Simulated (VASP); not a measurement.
# La2O3: exact exchange and RPA correlation, part 2 of 6

Aim: total energies of La2O3 from exact exchange and RPA correlation, beside cheaper functionals. The scan starts from a database cell, scaled to the smallest volume of the series. The cell has space group P-3m1, a computed entry that need not be the common form of this compound. Left out of this account: 4 further runs (empty bands, self-consistent run and share of exact exchange: the chain at volume ratio 1.06 didn't finish; RPA: ended at its time limit). The start is a computed cell from the Materials Project.

VASP 6.6.1, plane waves and PAW; the level of theory is named at each step.

So far, gap on the k-mesh (eV): step 2 (orbitals, volume ratio 0.92) 3.87.

## (4) Empty bands, volume ratio 0.92

This step: LDA; plane waves and PAW (La_GW, O_GW) (VASP 6.6.1).

The next step needs empty bands that the ground-state run didn't converge, so the Hamiltonian is diagonalised exactly for NBANDS bands, in a single step. LOPTICS writes the k-derivatives of the orbitals (WAVEDER), which give the long-wavelength limit of the screening.

Contents of INCAR:

```
SYSTEM = La2O3
PREC = Accurate
ENCUT = 560
ISMEAR = 0
SIGMA = 0.05
LREAL = .FALSE.
GGA = CA
NBANDS = 1200
LASPH = .TRUE.
ALGO = Exact
NELM = 1
LWAVE = .TRUE.
LCHARG = .FALSE.
LOPTICS = .TRUE.
NEDOS = 1000
CSHIFT = 0.1
```

Contents of POSCAR:

```
La2O3
1.0
    3.8230306425      0.0000000000      0.0000000000
   -1.9115153212      3.3108416559      0.0000000000
    0.0000000000      0.0000000000      5.9444176999
La O
2 3
Direct
    0.6666666700      0.3333333300      0.7537643200
    0.3333333300      0.6666666700      0.2462356800
    0.6666666700      0.3333333300      0.3541093500
    0.3333333300      0.6666666700      0.6458906500
    0.0000000000      0.0000000000      0.0000000000
```

Contents of KPOINTS:

```
Automatic mesh
0
Gamma
4 4 3
0 0 0
```

PAW data sets: La_GW and O_GW (PBE family, release 64).

Command:

```
$ mpirun -np 4 vasp_std
```

The program printed:

```text
[banner, memory and clock lines left out]
running    4 mpi-ranks, on    1 nodes
 distrk:  each k-point on    4 cores,    1 groups
 distr:  one band on    1 cores,    4 groups

 POSCAR found type information on POSCAR LaO
 POSCAR found :  2 types and       5 ions
 [... a notice as in an earlier step ...]

 LDA part: xc-table for (Slater(with rela. corr.)+CA(PZ))
 , standard interpolation
 found WAVECAR, reading the header
  number of bands has changed, file:    26 present:  1200
  trying to continue reading WAVECAR, but it might fail
 POSCAR, INCAR and KPOINTS ok, starting setup
 FFT: planning ... GRIDC
 FFT: planning ... GRID_SOFT
 FFT: planning ... GRID
 reading WAVECAR
 random initialization beyond band           26
 the WAVECAR file was read successfully
 initial charge from wavefunction
 entering main loop
       N       E                     dE             d eps       ncg     rms          rms(c)
DIA:   1    -0.456666695897E+02   -0.45667E+02    0.00000E+00     0   0.000E+00
   1 F= -.45666670E+02 E0= -.45666670E+02  d E =-.877012E-55
 writing wavefunctions
 optical routines
 imaginary and real dielectric function
 recalculating local potential from charge density
 direction            1
 direction            2
 direction            3
```

Run time: 96 s. Hardware: 4 MPI ranks of AMD EPYC 7R43, shared host; peak memory 1.9 GiB.

From OUTCAR (step 4):

```text
The static configuration has the point symmetry D_3d.

 Found      9 irreducible k-points:

   k-points           NKPTS =      9   k-points in BZ     NKDIM =      9   number of bands    NBANDS=   1200

   NELECT =      40.0000    total number of electrons

 E-fermi :   7.6707

 k-point     1 :       0.0000    0.0000    0.0000
  band No.  band energies     occupation
    ...
     16       4.8599      2.00000
     17       5.2360      2.00000
     18       6.6429      2.00000
     19       6.6429      2.00000
     20       6.9063      2.00000
     21      11.4721      0.00000
     22      11.8379      0.00000
     23      11.8379      0.00000
     24      12.6907      0.00000
     25      12.8213      0.00000
    ...

 k-point     2 :       0.2500    0.0000    0.0000
  band No.  band energies     occupation
    ...
     16       5.3229      2.00000
     17       6.0126      2.00000
     18       6.1247      2.00000
     19       6.7210      2.00000
     20       6.8654      2.00000
     21      11.3896      0.00000
     22      11.9664      0.00000
     23      12.2833      0.00000
     24      12.6877      0.00000
     25      12.7068      0.00000
    ...

  Total        3.2921850      3.2921850      2.0494870      0.0000000      0.0000000      0.0000000
  in kB       70.1034362     70.1034362     43.6415568      0.0000000      0.0000000      0.0000000
  external PRESSURE =      61.2828097 kB  Pullay stress =       0.0000000 kB

 POSITION                                       TOTAL-FORCE (eV/Angst)
 -----------------------------------------------------------------------------------
      1.91152      1.10361      4.48069         0.000000      0.000000      0.534022
     -0.00000      2.20723      1.46373        -0.000000     -0.000000     -0.534022
      1.91152      1.10361      2.10497        -0.000000      0.000000      0.125465
     -0.00000      2.20723      3.83944         0.000000      0.000000     -0.125465
      0.00000      0.00000      0.00000        -0.000000      0.000000      0.000000
 -----------------------------------------------------------------------------------
    total drift:                               -0.000000      0.000000     -0.000000

  FREE ENERGIE OF THE ION-ELECTRON SYSTEM (eV)
  ---------------------------------------------------
  free  energy   TOTEN  =       -45.6666695897 eV

  energy  without entropy=      -45.6666695897  energy(sigma->0) =      -45.66666959

 plasma frequency squared (from intraband transitions) (eV^2)
  --------------------------------------------------------------------------------------
       0.000       0.000      -0.000
       0.000       0.000      -0.000
      -0.000      -0.000       0.000

[... 7 parts as in an earlier step ...]

[... 5 further parts left out ...]
```

Numbers from this step:

```yaml
gap_on_the_k_mesh: 3.873 eV
least_direct_gap_on_the_k_mesh: 4.187 eV
```

WAVECAR now holds 1200 bands for 40 electrons. Its independent-particle dielectric tensor has xx, yy, zz = 5.2, 5.2, 5.1 on this mesh, which isn't tested for convergence in mesh or bands and lacks local fields.

## (5) RPA correlation, volume ratio 0.92

This step: RPA correlation on LDA orbitals; plane waves and PAW (La_GW, O_GW) (VASP 6.6.1).

The RPA correlation energy follows from the response function on imaginary frequencies; VASP computes it for a row of response cutoffs and extrapolates.

Contents of INCAR:

```
SYSTEM = La2O3
PREC = Accurate
ENCUT = 560
ISMEAR = 0
SIGMA = 0.05
LREAL = .FALSE.
GGA = CA
NBANDS = 1200
LASPH = .TRUE.
ALGO = ACFDT
ENCUTGW = 160
NOMEGA = 12
PRECFOCK = Fast
LWAVE = .FALSE.
LCHARG = .FALSE.
```

POSCAR is that of step 4.

KPOINTS is that of step 4.

Command:

```
$ mpirun -np 4 vasp_std
```

The program printed:

```text
[banner, memory and clock lines left out]
running    4 mpi-ranks, on    1 nodes
 distrk:  each k-point on    4 cores,    1 groups
 distr:  one band on    1 cores,    4 groups

 POSCAR found type information on POSCAR LaO
 POSCAR found :  2 types and       5 ions
 [... a notice as in an earlier step ...]

 LDA part: xc-table for (Slater(with rela. corr.)+CA(PZ))
 , standard interpolation
 found WAVECAR, reading the header
 POSCAR, INCAR and KPOINTS ok, starting setup
 FFT: planning ... GRIDC
 FFT: planning ... GRID_SOFT
 FFT: planning ... GRID
 reading WAVECAR
 the WAVECAR file was read successfully
 initial charge from wavefunction
 available memory per node:    166.11 GB, setting MAXMEM to    170099

 The Fermi energy was updated, please check that it is located mid-gap
 values below the HOMO (VB) or above the LUMO (CB) will cause erroneous energies
 E-fermi :   9.0551

 the WAVEDER file was read successfully
 set NWRITE>2 for more details about minimax calculation
 number of imaginary grid points requested:      12
 number of distinct grids requested:  1
 quadrature errors minimized for energies in [ 0.387E+01, 0.379E+03 ]
 bosonic grid (T=0, re) determined with error: 0.2192E-08
 bosonic grid (re): 0.2192E-08
       0.8226       2.6319       4.9778       8.3742      13.6150
      21.9987      35.7308      58.6850      98.0242     168.5072
     309.2953     705.2637
energies w=
    0.000    0.823    0.000    2.632    0.000    4.978    0.000    8.374
    0.000   13.615    0.000   21.999    0.000   35.731    0.000   58.685
    0.000   98.024    0.000  168.507    0.000  309.295    0.000  705.264
 responsefunction array rank=     356
 LDA part: xc-table for (Slater(with rela. corr.)+CA(PZ))
 , standard interpolation

 min. memory requirement per mpi rank    673.5 MB, per node   2694.0 MB

 allocating   3 responsefunctions rank=   356
 shmem allocating  12 responsefunctions rank=   356
 response function shared by NCSHMEM nodes    1
 Doing            3  frequencies on each core in blocks of           12
NQ=   1    0.0000    0.0000    0.0000,
|.........|.........|.........|.........
 performed      13593000 updates of chi_q(r,r)
 total number of BLAS operations      10654.01 Gflops
NQ=   2    0.2500    0.0000    0.0000,
|.........|.........|.........|.........
 performed      27186000 updates of chi_q(r,r)
 total number of BLAS operations      23448.20 Gflops
NQ=   3    0.5000    0.0000    0.0000,
|.........|.........|.........|.........
 performed      40779000 updates of chi_q(r,r)
 total number of BLAS operations      36167.89 Gflops
NQ=   4    0.2500    0.2500    0.0000,
|.........|.........|.........|.........
 performed      54372000 updates of chi_q(r,r)
 total number of BLAS operations      49186.86 Gflops
NQ=   5    0.0000    0.0000    0.3333,
|.........|.........|.........|.........
 performed      67965000 updates of chi_q(r,r)
 total number of BLAS operations      61464.17 Gflops
NQ=   6    0.2500    0.0000    0.3333,
|.........|.........|.........|.........
 performed      81558000 updates of chi_q(r,r)
 total number of BLAS operations      74183.86 Gflops
NQ=   7    0.0000    0.2500    0.3333,
|.........|.........|.........|.........
 performed      95151000 updates of chi_q(r,r)
 total number of BLAS operations      86903.56 Gflops
NQ=   8    0.5000    0.0000    0.3333,
|.........|.........|.........|.........
 performed     108744000 updates of chi_q(r,r)
 total number of BLAS operations     100225.29 Gflops
NQ=   9    0.2500    0.2500    0.3333,
|.........|.........|.........|.........
 performed     122337000 updates of chi_q(r,r)
 total number of BLAS operations     114007.67 Gflops
 entering main loop
```

Run time: 28 min. Hardware: 4 MPI ranks; peak memory 3 GiB; 1.7 h of CPU time.

From OUTCAR (step 5):

```text
   k-points           NKPTS =      9   k-points in BZ     NKDIM =     48   number of bands    NBANDS=   1200

   NELECT =      40.0000    total number of electrons

 E-fermi :   9.0551

 Hartree contr. to MP2          -10.906818      0.000000

 Hartree contr. to MP2          -10.878939      0.000000

 Hartree contr. to MP2          -10.669542      0.000000

 Hartree contr. to MP2          -21.297638      0.000000

      cutoff energy     smooth cutoff   RPA   correlation   Hartree contr. to MP2

      cutoff energy     smooth cutoff   RPA   correlation   Hartree contr. to MP2
---------------------------------------------------------------------------------
            160.000           128.000      -52.5778455855      -86.2129435476
            152.381           121.905      -51.8138733828      -85.1546967698
            145.125           116.100      -51.0201969912      -84.0409479882
            138.214           110.571      -50.2029314164      -82.8773008964
            131.632           105.306      -49.3550784811      -81.6530313430
            125.364           100.291      -48.4816871364      -80.3735838155
            119.394            95.516      -47.5904307318      -79.0468099294
            113.709            90.967      -46.6750138333      -77.6637729657
  linear regression

  converged value                          -61.2780412257      -98.8806378573

[... 7 parts as in an earlier step ...]

[... 2 further parts left out ...]
```

This step gave:

```yaml
rpa_correlation_energy: -61.2780 eV
```

Extrapolated by the program to an infinite response cutoff, the correlation energy is -12.256 eV an atom. With exact exchange the total is -27.0706 eV an atom.

## (6) Comparison: r2SCAN, volume ratio 0.92

This step: r2SCAN; plane waves and PAW (La_GW, O_GW) (VASP 6.6.1).

For comparison the same cell is computed with r2SCAN.

Contents of INCAR:

```
SYSTEM = La2O3
PREC = Accurate
ENCUT = 560
EDIFF = 1E-06
NELM = 100
ISMEAR = 0
SIGMA = 0.05
LREAL = .FALSE.
ALGO = Normal
METAGGA = R2SCAN
LASPH = .TRUE.
NBANDS = 26
LWAVE = .FALSE.
LCHARG = .FALSE.
KPAR = 4
```

POSCAR is that of step 5.

KPOINTS is that of step 5.

Command:

```
$ mpirun -np 4 vasp_std
```

The program printed:

```text
[banner, memory and clock lines left out]
running    4 mpi-ranks, on    1 nodes
 distrk:  each k-point on    1 cores,    4 groups
 distr:  one band on    1 cores,    1 groups

 POSCAR found type information on POSCAR LaO
 POSCAR found :  2 types and       5 ions
 [... a notice as in an earlier step ...]

 LDA part: xc-table for (None), standard interpolation
 POSCAR, INCAR and KPOINTS ok, starting setup
 FFT: planning ... GRIDC
 FFT: planning ... GRID_SOFT
 FFT: planning ... GRID
 WAVECAR not read
 entering main loop
       N       E                     dE             d eps       ncg     rms          rms(c)
DAV:   1     0.471462465250E+03    0.47146E+03   -0.14933E+04   660   0.495E+03
DAV:   2     0.590428807889E+02   -0.41242E+03   -0.40394E+03   768   0.704E+02
DAV:   3    -0.610546207987E+02   -0.12010E+03   -0.11869E+03   910   0.502E+02
DAV:   4    -0.108619998873E+03   -0.47565E+02   -0.43502E+02   900   0.194E+02
DAV:   5    -0.114445106902E+03   -0.58251E+01   -0.58072E+01   908   0.717E+01    0.348E+01
DAV:   6    -0.946532844061E+02    0.19792E+02   -0.22230E+01   856   0.619E+01    0.185E+01
DAV:   7    -0.955189337587E+02   -0.86565E+00   -0.95770E+00   936   0.358E+01    0.210E+01
DAV:   8    -0.963667027669E+02   -0.84777E+00   -0.27218E+00   936   0.204E+01    0.280E+01
DAV:   9    -0.957505387473E+02    0.61616E+00   -0.11158E+00   928   0.192E+01    0.757E+00
DAV:  10    -0.953510397586E+02    0.39950E+00   -0.18804E+00   896   0.180E+01    0.291E+00
DAV:  11    -0.953527088945E+02   -0.16691E-02   -0.15554E-01   768   0.362E+00    0.452E+00
DAV:  12    -0.953612026821E+02   -0.84938E-02   -0.19382E-02   928   0.311E+00    0.497E+00
DAV:  13    -0.953386331427E+02    0.22570E-01   -0.36791E-02   904   0.307E+00    0.644E+00
DAV:  14    -0.953340801163E+02    0.45530E-02   -0.22607E-02   872   0.310E+00    0.142E+01
DAV:  15    -0.953302547514E+02    0.38254E-02   -0.64272E-03   920   0.101E+00    0.148E+01
DAV:  16    -0.953289217377E+02    0.13330E-02   -0.14563E-03   880   0.507E-01    0.152E+01
DAV:  17    -0.953314112568E+02   -0.24895E-02   -0.10037E-03   904   0.552E-01    0.151E+01
DAV:  18    -0.953274200404E+02    0.39912E-02   -0.68937E-03   888   0.141E+00    0.161E+01
DAV:  19    -0.953232719702E+02    0.41481E-02   -0.23733E-02   872   0.197E+00    0.156E+01
DAV:  20    -0.953265847695E+02   -0.33128E-02   -0.25345E-02   864   0.186E+00    0.120E+01
DAV:  21    -0.953254500507E+02    0.11347E-02   -0.31805E-03   896   0.130E+00    0.756E+00
DAV:  22    -0.953241771429E+02    0.12729E-02   -0.43006E-03   864   0.135E+00    0.345E+00
DAV:  23    -0.953234199130E+02    0.75723E-03   -0.47706E-03   912   0.119E+00    0.951E-01
DAV:  24    -0.953234094039E+02    0.10509E-04   -0.63383E-04   864   0.363E-01    0.254E-01
DAV:  25    -0.953234150529E+02   -0.56490E-05   -0.10173E-04   912   0.146E-01    0.305E-02
DAV:  26    -0.953234097041E+02    0.53489E-05   -0.32218E-05   872   0.855E-02    0.132E-02
DAV:  27    -0.953234077481E+02    0.19559E-05   -0.91791E-06   688   0.483E-02    0.205E-02
DAV:  28    -0.953234079367E+02   -0.18859E-06   -0.65838E-06   576   0.458E-02
   1 F= -.95323408E+02 E0= -.95323408E+02  d E =-.506599E-15
```

Wall time 2.3 min (4 MPI ranks); peak memory 0.73 GiB; 8.6 min of CPU time.

Parts of OUTCAR (step 6):

```text
   NELECT =      40.0000    total number of electrons

 E-fermi :   7.4927

 k-point     1 :       0.0000    0.0000    0.0000
  band No.  band energies     occupation
    ...
     16       4.9102      2.00000
     17       5.3919      2.00000
     18       6.7539      2.00000
     19       6.7539      2.00000
     20       7.0108      2.00000
     21      12.2232      0.00000
     22      12.5603      0.00000
     23      12.5603      0.00000
     24      13.5204      0.00000
     25      13.6836      0.00000
    ...

  Total        7.1395997      7.1395997      5.6101077      0.0000000      0.0000000      0.0000000
  in kB      152.0298753    152.0298753    119.4610346      0.0000000      0.0000000      0.0000000
  external PRESSURE =     141.1735951 kB  Pullay stress =       0.0000000 kB

 POSITION                                       TOTAL-FORCE (eV/Angst)
 -----------------------------------------------------------------------------------
      1.91152      1.10361      4.48069         0.000000     -0.000000      0.745957
     -0.00000      2.20723      1.46373         0.000000      0.000000     -0.745957
      1.91152      1.10361      2.10497        -0.000000     -0.000000      0.098135
     -0.00000      2.20723      3.83944         0.000000      0.000000     -0.098135
      0.00000      0.00000      0.00000        -0.000000      0.000000      0.000000
 -----------------------------------------------------------------------------------
    total drift:                               -0.000000      0.000000     -0.000000

  FREE ENERGIE OF THE ION-ELECTRON SYSTEM (eV)
  ---------------------------------------------------
  free  energy   TOTEN  =       -95.3234079367 eV

  energy  without entropy=      -95.3234079367  energy(sigma->0) =      -95.32340794

[... 8 parts as in an earlier step ...]

[... 8 further parts left out ...]
```

The PAW data sets were made with PBE, which is usual practice but a small mismatch for other functionals.

Numbers from this step:

```
free energy (TOTEN)            : -95.3234 eV
Fermi energy                   : 7.493 eV
pressure                       : 14.12 GPa
gap on the k-mesh              : 4.443 eV
least direct gap on the k-mesh : 4.739 eV
```

Its energy is -19.0647 eV an atom, on a zero of its own.

## (7) Orbitals for comparison: HSE06, volume ratio 0.92

This step: LDA; plane waves and PAW (La_GW, O_GW) (VASP 6.6.1).

A hybrid converges faster from good orbitals, so a cheap LDA run writes WAVECAR first.

Contents of INCAR:

```
SYSTEM = La2O3
PREC = Accurate
ENCUT = 560
EDIFF = 1E-05
NELM = 100
ISMEAR = 0
SIGMA = 0.05
LREAL = .FALSE.
ALGO = Normal
GGA = CA
NBANDS = 26
LASPH = .TRUE.
LORBIT = 11
LWAVE = .TRUE.
LCHARG = .FALSE.
KPAR = 4
```

POSCAR is that of step 6.

KPOINTS is that of step 6.

Command:

```
$ mpirun -np 4 vasp_std
```

The program printed:

```text
[banner, memory and clock lines left out]
running    4 mpi-ranks, on    1 nodes
 distrk:  each k-point on    1 cores,    4 groups
 distr:  one band on    1 cores,    1 groups

 POSCAR found type information on POSCAR LaO
 POSCAR found :  2 types and       5 ions
 [... a notice as in an earlier step ...]

 LDA part: xc-table for (Slater(with rela. corr.)+CA(PZ))
 , standard interpolation
 POSCAR, INCAR and KPOINTS ok, starting setup
 FFT: planning ... GRIDC
 FFT: planning ... GRID_SOFT
 FFT: planning ... GRID
 WAVECAR not read
 entering main loop
       N       E                     dE             d eps       ncg     rms          rms(c)
[... 15 cycles as in an earlier step ...]
DAV:  16    -0.456666740644E+02   -0.59511E-05   -0.12356E-04   672   0.124E-01    0.531E-02
DAV:  17    -0.456666664414E+02    0.76231E-05   -0.70740E-05   648   0.136E-01
   1 F= -.45666666E+02 E0= -.45666666E+02  d E =-.101900E-20
 writing wavefunctions
```

Run time: 25 s. Hardware: 4 MPI ranks; peak memory 0.58 GiB.

OUTCAR, selected parts (step 7):

```text
   NELECT =      40.0000    total number of electrons

 E-fermi :   7.4485

 k-point     1 :       0.0000    0.0000    0.0000
  band No.  band energies     occupation
    ...
     16       4.8599      2.00000
     17       5.2364      2.00000
     18       6.6434      2.00000
     19       6.6434      2.00000
     20       6.9066      2.00000
     21      11.4721      0.00000
     22      11.8379      0.00000
     23      11.8380      0.00000
     24      12.7668      0.00000
     25      12.8438      0.00000
    ...

  Total        3.2836102      3.2836102      2.0359988      0.0000000      0.0000000      0.0000000
  in kB       69.9208450     69.9208450     43.3543409      0.0000000      0.0000000      0.0000000
  external PRESSURE =      61.0653436 kB  Pullay stress =       0.0000000 kB

 POSITION                                       TOTAL-FORCE (eV/Angst)
 -----------------------------------------------------------------------------------
      1.91152      1.10361      4.48069        -0.000000      0.000000      0.535725
     -0.00000      2.20723      1.46373         0.000000     -0.000000     -0.535725
      1.91152      1.10361      2.10497         0.000000      0.000000      0.126652
     -0.00000      2.20723      3.83944        -0.000000      0.000000     -0.126652
      0.00000      0.00000      0.00000         0.000000      0.000000      0.000000
 -----------------------------------------------------------------------------------
    total drift:                               -0.000000      0.000000     -0.000000

  FREE ENERGIE OF THE ION-ELECTRON SYSTEM (eV)
  ---------------------------------------------------
  free  energy   TOTEN  =       -45.6666664414 eV

  energy  without entropy=      -45.6666664414  energy(sigma->0) =      -45.66666644

[... 8 parts as in an earlier step ...]

[... 9 further parts left out ...]
```

This step gave:

| Item | Value |
| --- | --- |
| free energy (TOTEN) | -45.67 eV |
| Fermi energy | 7.449 eV |
| pressure | 6.107 GPa |
| gap on the k-mesh | 3.872 eV |
| least direct gap on the k-mesh | 4.186 eV |

The run ends at a pressure of 6.11 GPa, with forces up to 0.54 eV/Å.

[end of part 2 of 6]

[Lines on the potential files, build, host, timing and source positions are cut from VASP's logs without a mark.]

[Logs are printed without paths, hosts, clocks, repeated set-up lines and the standing remarks that a program may print on its own settings, such as how far it seeks lower states.]

[Hosts, paths, dates, database ids (printed as entryN), source tags and the programs' standing remarks are cut or masked in the printed files.]

[Pressures printed for these runs are not shown converged in the cutoff: they can be off by several GPa and have the wrong sign.]
